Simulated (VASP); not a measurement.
Computed with PBE GGA, VASP's PBE PAW potentials (set 64) (plane waves; VASP).

A VASP calculation is set up with these files.

File POSCAR:
```
AuAl2(111) slab
1
    4.2825520718    -0.0000000000    -0.0000000000
   -2.1412755312     3.7087990031     0.0000000000
    0.0000000000     0.0000000000    32.6245511924
Al Au
10 5
Direct
  0.0000000000   0.0000000000   0.2588460000
  0.6666670000   0.3333330000   0.3660250000
  0.3333330000   0.6666670000   0.3124360000
  0.3333330000   0.6666670000   0.4732050000
  0.0000000000   0.0000000000   0.4196150000
  0.0000000000   0.0000000000   0.5803850000
  0.6666670000   0.3333330000   0.5267950000
  0.6666670000   0.3333330000   0.6875640000
  0.3333330000   0.6666670000   0.6339750000
  0.0000000000   0.0000000000   0.7411540000
  0.6666670000   0.3333330000   0.2856410000
  0.3333330000   0.6666670000   0.3928200000
  0.0000000000   0.0000000000   0.5000000000
  0.6666670000   0.3333330000   0.6071800000
  0.3333330000   0.6666670000   0.7143590000
```

### INCAR
```
# general
SYSTEM  = AuAl2(111) slab
PREC    = Normal
ENCUT   = 400
LREAL   = .FALSE.
LASPH   = .TRUE.   # aspherical one-centre terms

# electronic loop
EDIFF   = 1E-5   # SCF stop (eV)
NELM    = 100   # most electronic steps
NELMIN  = 4
ALGO    = Normal
LMAXMIX = 6   # l cut-off of mixed one-centre charges

# smearing
ISMEAR  = 1   # Methfessel-Paxton
SIGMA   = 0.1   # width (eV)

# functional
GGA     = PE

# ions
IBRION  = 2   # conjugate gradients
NSW     = 50   # most ionic steps
ISIF    = 2   # forces and stress, cell fixed
EDIFFG  = -0.03   # ionic stop

# output
LWAVE   = .TRUE.
LCHARG  = .FALSE.

# other
LDIPOL  = .TRUE.
IDIPOL  = 3
DIPOL   = 0.5 0.5 0.5
```

KPOINTS:
```
K-points
0
Gamma
  8 8 1
```

POTCAR, in this order: Al Au (PBE.64 set). Program: vasp_std.

The resulting files:

**OSZICAR**
```
       N       E                     dE             d eps       ncg     rms          rms(c)
DAV:   1     0.414935168770E+03    0.41494E+03   -0.28724E+04  1020   0.109E+03
DAV:   2    -0.315429757385E+02   -0.44648E+03   -0.42598E+03  1292   0.220E+02
DAV:   3    -0.630418656602E+02   -0.31499E+02   -0.30726E+02  1245   0.563E+01
DAV:   4    -0.640285211687E+02   -0.98666E+00   -0.98326E+00  1400   0.106E+01
DAV:   5    -0.640583415342E+02   -0.29820E-01   -0.29795E-01  1368   0.181E+00    0.190E+01
DAV:   6    -0.585904087628E+02    0.54679E+01   -0.40740E+01  1184   0.327E+01    0.837E+00
DAV:   7    -0.584796252102E+02    0.11078E+00   -0.56468E+00  1175   0.151E+01    0.516E+00
DAV:   8    -0.589459355656E+02   -0.46631E+00   -0.90753E+00  1246   0.162E+01    0.349E+00
DAV:   9    -0.579952106079E+02    0.95072E+00   -0.49423E+00  1257   0.125E+01    0.917E-01
DAV:  10    -0.580008672031E+02   -0.56566E-02   -0.37329E-01  1207   0.272E+00    0.722E-01
DAV:  11    -0.580021502963E+02   -0.12831E-02   -0.28410E-02  1336   0.601E-01    0.744E-01
DAV:  12    -0.580020205197E+02    0.12978E-03   -0.15916E-03  1250   0.140E-01    0.666E-01
DAV:  13    -0.580012916470E+02    0.72887E-03   -0.11215E-02  1186   0.578E-01    0.353E-01
DAV:  14    -0.580007611972E+02    0.53045E-03   -0.21797E-03  1189   0.390E-01    0.210E-01
DAV:  15    -0.580007192804E+02    0.41917E-04   -0.67498E-04  1157   0.119E-01    0.140E-01
DAV:  16    -0.580008815861E+02   -0.16231E-03   -0.23817E-04  1240   0.989E-02    0.140E-01
DAV:  17    -0.580009648953E+02   -0.83309E-04   -0.13850E-03  1073   0.244E-01    0.385E-02
DAV:  18    -0.580010245341E+02   -0.59639E-04   -0.11067E-04  1168   0.474E-02    0.414E-02
DAV:  19    -0.580010801609E+02   -0.55627E-04   -0.18356E-05   786   0.298E-02    0.391E-02
DAV:  20    -0.580011757372E+02   -0.95576E-04   -0.54502E-05  1035   0.392E-02    0.205E-02
DAV:  21    -0.580012033599E+02   -0.27623E-04   -0.14139E-05   775   0.166E-02    0.925E-03
DAV:  22    -0.580012365728E+02   -0.33213E-04   -0.10231E-05   704   0.154E-02    0.482E-03
DAV:  23    -0.580012490308E+02   -0.12458E-04   -0.20457E-06   742   0.503E-03    0.340E-03
DAV:  24    -0.580012574269E+02   -0.83961E-05   -0.10955E-06   642   0.779E-03
   1 F= -.58001257E+02 E0= -.58001024E+02  d E =-.580013E+02
       N       E                     dE             d eps       ncg     rms          rms(c)
DAV:   1    -0.580186905784E+02   -0.17442E-01   -0.35735E+00  1026   0.654E+00    0.152E-01
DAV:   2    -0.580224294956E+02   -0.37389E-02   -0.40878E-02  1221   0.103E+00    0.158E-01
DAV:   3    -0.580219299017E+02    0.49959E-03   -0.32851E-03  1189   0.315E-01    0.126E-01
DAV:   4    -0.580216653977E+02    0.26450E-03   -0.79387E-04  1197   0.148E-01    0.862E-02
DAV:   5    -0.580214697926E+02    0.19561E-03   -0.11304E-03  1184   0.138E-01    0.186E-02
DAV:   6    -0.580214712960E+02   -0.15034E-05   -0.65339E-05  1216   0.325E-02
   2 F= -.58021471E+02 E0= -.58021082E+02  d E =-.202139E-01
       N       E                     dE             d eps       ncg     rms          rms(c)
DAV:   1    -0.580254970210E+02   -0.40272E-02   -0.24596E+01  1020   0.172E+01    0.411E-01
DAV:   2    -0.580514917061E+02   -0.25995E-01   -0.28475E-01  1245   0.273E+00    0.428E-01
DAV:   3    -0.580472232266E+02    0.42685E-02   -0.27636E-02  1194   0.927E-01    0.334E-01
DAV:   4    -0.580451727801E+02    0.20504E-02   -0.59988E-03  1216   0.401E-01    0.219E-01
DAV:   5    -0.580439475952E+02    0.12252E-02   -0.66800E-03  1208   0.324E-01    0.467E-02
DAV:   6    -0.580439606374E+02   -0.13042E-04   -0.39407E-04  1408   0.841E-02    0.336E-02
DAV:   7    -0.580439585585E+02    0.20789E-05   -0.37632E-05   917   0.366E-02
   3 F= -.58043959E+02 E0= -.58043711E+02  d E =-.427011E-01
       N       E                     dE             d eps       ncg     rms          rms(c)
DAV:   1    -0.580480249959E+02   -0.40644E-02   -0.10041E+00  1020   0.347E+00    0.101E-01
DAV:   2    -0.580492018360E+02   -0.11768E-02   -0.13154E-02  1202   0.576E-01    0.910E-02
DAV:   3    -0.580489415728E+02    0.26026E-03   -0.23066E-03  1172   0.276E-01    0.701E-02
DAV:   4    -0.580488429610E+02    0.98612E-04   -0.42213E-04  1232   0.121E-01    0.463E-02
DAV:   5    -0.580488180903E+02    0.24871E-04   -0.18192E-04  1229   0.505E-02    0.149E-02
DAV:   6    -0.580488161663E+02    0.19241E-05   -0.15841E-05   696   0.322E-02
   4 F= -.58048816E+02 E0= -.58048711E+02  d E =-.485761E-02
       N       E                     dE             d eps       ncg     rms          rms(c)
DAV:   1    -0.580496252404E+02   -0.80715E-03   -0.96730E-01  1020   0.341E+00    0.100E-01
DAV:   2    -0.580507899078E+02   -0.11647E-02   -0.12829E-02  1202   0.577E-01    0.910E-02
DAV:   3    -0.580505041396E+02    0.28577E-03   -0.23856E-03  1171   0.286E-01    0.686E-02
DAV:   4    -0.580504076421E+02    0.96498E-04   -0.42322E-04  1260   0.119E-01    0.458E-02
DAV:   5    -0.580503859639E+02    0.21678E-04   -0.13908E-04  1237   0.448E-02    0.170E-02
DAV:   6    -0.580503826015E+02    0.33624E-05   -0.18853E-05   698   0.322E-02
   5 F= -.58050383E+02 E0= -.58050343E+02  d E =-.642404E-02
       N       E                     dE             d eps       ncg     rms          rms(c)
DAV:   1    -0.580514424384E+02   -0.10565E-02   -0.17479E-01  1023   0.147E+00    0.558E-02
DAV:   2    -0.580516487753E+02   -0.20634E-03   -0.25507E-03  1234   0.241E-01    0.378E-02
DAV:   3    -0.580516368414E+02    0.11934E-04   -0.40776E-04  1191   0.113E-01    0.341E-02
DAV:   4    -0.580516074183E+02    0.29423E-04   -0.13417E-04   983   0.772E-02    0.204E-02
DAV:   5    -0.580516063687E+02    0.10496E-05   -0.73255E-05  1191   0.321E-02
   6 F= -.58051606E+02 E0= -.58051612E+02  d E =-.122377E-02
       N       E                     dE             d eps       ncg     rms          rms(c)
DAV:   1    -0.580518865119E+02   -0.27909E-03   -0.26755E-01  1023   0.182E+00    0.691E-02
DAV:   2    -0.580521930021E+02   -0.30649E-03   -0.38833E-03  1226   0.296E-01    0.476E-02
DAV:   3    -0.580521773938E+02    0.15608E-04   -0.49972E-04  1202   0.122E-01    0.411E-02
DAV:   4    -0.580521420770E+02    0.35317E-04   -0.20713E-04  1055   0.962E-02    0.255E-02
DAV:   5    -0.580521366731E+02    0.54039E-05   -0.11200E-04  1244   0.423E-02    0.694E-03
DAV:   6    -0.580521358941E+02    0.77899E-06   -0.66318E-06   546   0.132E-02
   7 F= -.58052136E+02 E0= -.58052200E+02  d E =-.175329E-02
       N       E                     dE             d eps       ncg     rms          rms(c)
DAV:   1    -0.580523998250E+02   -0.26315E-03   -0.58729E-02  1020   0.870E-01    0.348E-02
DAV:   2    -0.580524721094E+02   -0.72284E-04   -0.89920E-04  1207   0.161E-01    0.296E-02
DAV:   3    -0.580524427966E+02    0.29313E-04   -0.26819E-04  1174   0.985E-02    0.199E-02
DAV:   4    -0.580524322181E+02    0.10578E-04   -0.55665E-05   929   0.456E-02    0.978E-03
DAV:   5    -0.580524324487E+02   -0.23059E-06   -0.15863E-05   611   0.174E-02
   8 F= -.58052432E+02 E0= -.58052626E+02  d E =-.296555E-03
```

**OUTCAR**
```
------------------------ aborting loop because EDIFF is reached ----------------------------------------
  FORCE on cell =-STRESS in cart. coord.  units (eV):
  Direction    XX          YY          ZZ          XY          YZ          ZX
  --------------------------------------------------------------------------------------
  Total       -1.7468746     -1.7468747     -0.1079551     -0.0000002      0.0000000      0.0000000
  in kB       -5.4012195     -5.4012198     -0.3337899     -0.0000007      0.0000000      0.0000000
  external PRESSURE =      -3.7120764 kB  Pullay stress =       0.0000000 kB
  volume of cell :      518.18
      direct lattice vectors                 reciprocal lattice vectors
     4.282552072  0.000000000  0.000000000     0.233505625  0.134814500  0.000000000
    -2.141275531  3.708799003  0.000000000     0.000000000  0.269629063  0.000000000
     0.000000000  0.000000000 32.624551192     0.000000000  0.000000000  0.030651763
 POSITION                                       TOTAL-FORCE (eV/Angst)
 -----------------------------------------------------------------------------------
     -2.14128      3.70880      8.53313         0.000000     -0.000000      0.003560
      2.14128      1.23627     11.90478        -0.000000     -0.000000      0.014987
     -0.00000      2.47253     10.17159        -0.000000      0.000000     -0.006851
     -0.00000      2.47253     15.44080        -0.000000      0.000000      0.001951
      0.00000      0.00000     13.65997         0.000000      0.000000     -0.002676
     -2.14128      3.70880     18.96458        -0.000000     -0.000000      0.002676
      2.14128      1.23627     17.18375        -0.000000     -0.000000     -0.001951
      2.14128      1.23627     22.45297         0.000000     -0.000000      0.006851
     -0.00000      2.47253     20.71977         0.000000      0.000000     -0.014987
      0.00000      0.00000     24.09142        -0.000000      0.000000     -0.003560
      2.14128      1.23627      9.27259         0.000000     -0.000000     -0.001784
     -0.00000      2.47253     12.82469         0.000000      0.000000     -0.006008
      0.00000      0.00000     16.31228        -0.000000      0.000000      0.000000
      2.14128      1.23627     19.79986        -0.000000      0.000000      0.006008
     -0.00000      2.47253     23.35196        -0.000000      0.000000      0.001784
 -----------------------------------------------------------------------------------
    total drift:                                0.000000      0.000000      0.000000
  FREE ENERGIE OF THE ION-ELECTRON SYSTEM (eV)
  ---------------------------------------------------
  free  energy   TOTEN  =       -58.0524324487 eV

  energy  without entropy=      -58.0530145416  energy(sigma->0) =      -58.05262648

 reached required accuracy - stopping structural energy minimisation
```
(Selected blocks of OUTCAR.)

File CONTCAR:
```
AuAl2(111) slab
   1.00000000000000
     4.2825520717999996    0.0000000000000000    0.0000000000000000
    -2.1412755311999998    3.7087990031000002    0.0000000000000000
     0.0000000000000000    0.0000000000000000   32.6245511923999985
  Al              Au
    10     5
Direct
     0.0000000000000000    1.0000000000000000    0.2615555915110893
     0.6666669999999968    0.3333330000000032    0.3649025708942125
     0.3333330000000032    0.6666669999999968    0.3117770402406361
     0.3333330000000032    0.6666669999999968    0.4732877431133761
     0.0000000000000000    0.0000000000000000    0.4187021932541239
     0.0000000000000000    1.0000000000000000    0.5812978067458759
     0.6666669999999968    0.3333330000000032    0.5267122568866240
     0.6666669999999968    0.3333330000000032    0.6882229597593639
     0.3333330000000032    0.6666669999999968    0.6350974291057876
     0.0000000000000000    0.0000000000000000    0.7384444084889108
     0.6666669999999968    0.3333330000000032    0.2842211317083643
     0.3333330000000032    0.6666669999999968    0.3930992960835670
     0.0000000000000000    0.0000000000000000    0.5000000000000000
     0.6666669999999968    0.3333330000000032    0.6069007039164329
     0.3333330000000032    0.6666669999999968    0.7157788682916355
```

The cell is a thin slab with vacuum, built from AuAl2 (fluorite): (111) face.
